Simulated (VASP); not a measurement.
All values below come from LDA (Ceperley-Alder, Perdew-Zunger), VASP's LDA PAW potentials (set 64) (plane waves; VASP 6.6.1).

VASP ran on this input.

KPOINTS:
```
Automatic mesh
0
Gamma
8 8 2
0 0 0
```

INCAR:
```
# general
SYSTEM  =  SiC
PREC    =  Accurate
ENCUT   =  520
LREAL   =  .FALSE.
LASPH   =  .TRUE.

# electronic loop
EDIFF   =  1E-6
NELM    =  100
ALGO    =  Normal

# smearing
ISMEAR  =  0
SIGMA   =  0.05

# ions
IBRION  =  2
NSW     =  60
ISIF    =  3
EDIFFG  =  -0.02

# output
LWAVE   =  .FALSE.
LCHARG  =  .FALSE.
```

POSCAR:
```
SiC
1
    1.5306137293    -2.6511008278    -0.0000000000
    1.5306137293     2.6511008278    -0.0000000000
   -0.0000000000     0.0000000000    10.0152544070
Si C
4 4
Direct
  0.0000000000   0.0000000000   0.0003193821
  1.0000000000   0.0000000000   0.5003193821
  0.6666670000   0.3333330000   0.7502446206
  0.3333330000   0.6666670000   0.2502446206
  1.0000000000   0.0000000000   0.8129576036
  0.0000000000   0.0000000000   0.3129576036
  0.6666670000   0.3333330000   0.5621083937
  0.3333330000   0.6666670000   0.0621083937
```

POTCAR, in this order: Si C (LDA.64 set). Program: vasp_std.

Output

File OSZICAR:
```
       N       E                     dE             d eps       ncg     rms          rms(c)
DAV:   1     0.846277964645E+02    0.84628E+02   -0.14759E+04   840   0.135E+03
DAV:   2    -0.677055350985E+02   -0.15233E+03   -0.14334E+03  1196   0.223E+02
DAV:   3    -0.748289660189E+02   -0.71234E+01   -0.70904E+01  1035   0.502E+01
DAV:   4    -0.749394391395E+02   -0.11047E+00   -0.11032E+00  1038   0.730E+00
DAV:   5    -0.749421469430E+02   -0.27078E-02   -0.27074E-02  1015   0.108E+00    0.185E+01
DAV:   6    -0.669484644585E+02    0.79937E+01   -0.27287E+01   975   0.251E+01    0.838E+00
DAV:   7    -0.666561099675E+02    0.29235E+00   -0.18990E+00  1163   0.715E+00    0.340E+00
DAV:   8    -0.665857110866E+02    0.70399E-01   -0.12031E-01   970   0.193E+00    0.974E-01
DAV:   9    -0.665776362397E+02    0.80748E-02   -0.14388E-02  1031   0.701E-01    0.163E-01
DAV:  10    -0.665777136796E+02   -0.77440E-04   -0.79737E-04   995   0.175E-01    0.808E-02
DAV:  11    -0.665777203098E+02   -0.66302E-05   -0.29983E-05  1028   0.414E-02    0.214E-02
DAV:  12    -0.665777162696E+02    0.40402E-05   -0.66395E-06  1005   0.133E-02    0.888E-03
DAV:  13    -0.665777161009E+02    0.16873E-06   -0.14127E-06   610   0.585E-03
   1 F= -.66577716E+02 E0= -.66577716E+02  d E =-.665777E+02
       N       E                     dE             d eps       ncg     rms          rms(c)
DAV:   1    -0.665778948959E+02   -0.17863E-03   -0.28283E-02   935   0.119E+00    0.793E-02
DAV:   2    -0.665778035213E+02    0.91375E-04   -0.65108E-04  1015   0.172E-01    0.372E-02
DAV:   3    -0.665777582292E+02    0.45292E-04   -0.79427E-05  1038   0.607E-02    0.146E-02
DAV:   4    -0.665777532809E+02    0.49483E-05   -0.28107E-05  1064   0.322E-02    0.495E-03
DAV:   5    -0.665777532169E+02    0.63952E-07   -0.16722E-06   710   0.882E-03
   2 F= -.66577753E+02 E0= -.66577753E+02  d E =-.371160E-04
       N       E                     dE             d eps       ncg     rms          rms(c)
DAV:   1    -0.665778455287E+02   -0.92248E-04   -0.55565E-03   925   0.528E-01    0.349E-02
DAV:   2    -0.665778269287E+02    0.18600E-04   -0.12774E-04  1015   0.763E-02    0.167E-02
DAV:   3    -0.665778178782E+02    0.90504E-05   -0.16018E-05  1038   0.272E-02    0.663E-03
DAV:   4    -0.665778168219E+02    0.10564E-05   -0.54894E-06   902   0.143E-02    0.219E-03
DAV:   5    -0.665778167994E+02    0.22512E-07   -0.36654E-07   500   0.415E-03
   3 F= -.66577817E+02 E0= -.66577817E+02  d E =-.100698E-03
```

OUTCAR:
```
------------------------ aborting loop because EDIFF is reached ----------------------------------------
  FORCE on cell =-STRESS in cart. coord.  units (eV):
  Direction    XX          YY          ZZ          XY          YZ          ZX
  --------------------------------------------------------------------------------------
  Total        0.0123251      0.0123251     -0.0004569     -0.0000000      0.0000000      0.0000000
  in kB        0.2430537      0.2430537     -0.0090104     -0.0000000      0.0000000      0.0000000
  external PRESSURE =       0.1590323 kB  Pullay stress =       0.0000000 kB
  volume of cell :       81.25
      direct lattice vectors                 reciprocal lattice vectors
     1.530092445 -2.650197937 -0.000000000     0.326777641 -0.188665153  0.000000000
     1.530092445  2.650197937 -0.000000000     0.326777641  0.188665153  0.000000000
    -0.000000000  0.000000000 10.017806064     0.000000000  0.000000000  0.099822256
  FREE ENERGIE OF THE ION-ELECTRON SYSTEM (eV)
  ---------------------------------------------------
  free  energy   TOTEN  =       -66.5778167994 eV

  energy  without entropy=      -66.5778167994  energy(sigma->0) =      -66.57781680

 reached required accuracy - stopping structural energy minimisation
```
(Selected blocks of OUTCAR.)

CONTCAR:
```
SiC
   1.00000000000000
     1.5300924452074200   -2.6501979371828059   -0.0000000000000000
     1.5300924452074200    2.6501979371828059   -0.0000000000000000
    -0.0000000000000000    0.0000000000000000   10.0178060637778170
  Si              C
     4     4
Direct
     0.0000000000000000    0.0000000000000000    0.0003197096486314
     0.0000000000000000    0.0000000000000000    0.5003197096486314
     0.6666669999999968    0.3333330000000032    0.7502771471251292
     0.3333330000000032    0.6666669999999968    0.2502771471251292
     0.0000000000000000    0.0000000000000000    0.8128590398720288
     0.0000000000000000    0.0000000000000000    0.3128590398720287
     0.6666669999999968    0.3333330000000032    0.5621741033542118
     0.3333330000000032    0.6666669999999968    0.0621741033542118
```

The compound is SiC in the 4h structure. This run relaxes it. Symmetry was kept, so distortions that lower it aren't found. The start is the result of an earlier pass.
